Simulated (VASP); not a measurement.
VASP runs on BiP share one base input (PBE GGA, plane waves, VASP's PBE PAW potentials (set 64)) and change the settings named in each case.

File KPOINTS:
```
Automatic mesh
0
Gamma
5 5 1
0 0 0
```

**INCAR**
```
ALGO = Normal
SYSTEM = BiP
LCHARG = .FALSE.
ISIF = 2   # forces and stress, cell fixed
SIGMA = 0.136   # width (eV)
EDIFF = 1E-6   # SCF stop (eV)
NELM = 100
PREC = Accurate
LMAXMIX = 4
LWAVE = .FALSE.
ISMEAR = 0   # Gaussian
LASPH = .TRUE.   # aspherical one-centre terms
ENCUT = 300   # plane-wave cut-off (eV)
GGA = PE   # PBE
LREAL = .FALSE.   # projection in real space or not
```

**POSCAR**
```
BiP
1.0
  4.5181670000   0.0000000000   0.0000000000
  0.0000000000   4.5181670000   0.0000000000
  0.0000000000   0.0000000000  16.7446270000
Bi P
2 2
Cart
  2.2590835000   0.0000000000   9.7446194058
  0.0000000000   2.2590835000   7.0000075942
  0.0000000000   0.0000000000   8.3723135000
  2.2590835000   2.2590835000   8.3723135000
```

POTCAR, in this order: Bi_d P (PBE.64 set). Program: vasp_std.

```csv
change,E(σ→0) (eV/atom),largest force (eV/Å),−TS (eV)
base run,-4.1503,0.969,-0.0313
"GGA removed, POTCAR Bi_d P (LDA.64 set)",-4.7609,0.452,-0.0320
"GGA_COMPAT = .FALSE., LNONCOLLINEAR = .TRUE., LSORBIT = .TRUE., MAGMOM = 0.0 0.0 0.0 0.0 0.0 0.0 0.0 0.0 0.0 0.0 0.0 0.0, program vasp_ncl",-4.4999,1.062,-0.0163
KPOINTS 6×6×1 Γ-centred mesh,-4.1619,(withheld),-0.0164
```

Task: One entry is withheld; supply it.

Result: 
- KPOINTS 6×6×1 Γ-centred mesh, largest force (eV/Å): 0.974

The smearing term −TS isn't converged on the 5×5×1 mesh: going to 6×6×1 moves it as much as spin-orbit coupling seems to, so its change in that row can't be put down to the coupling. Energies of different potentials or functionals have different zeros.  The cell holds a wide vacuum, so values per volume refer to the whole cell. Unless said otherwise, spin-orbit coupling is left out, though it shifts the bands of the heavy elements here.

Left out are runs that ran out of time, are held back, or changed the cell or the kind of run, fixed moments of cells without a moment, rows past the twelfth, gaps on odd meshes, pressures of charged cells and columns that move by less than the noise.

The cell is a hypothetical BiP sheet with vacuum, from a generated structure that wasn't relaxed.
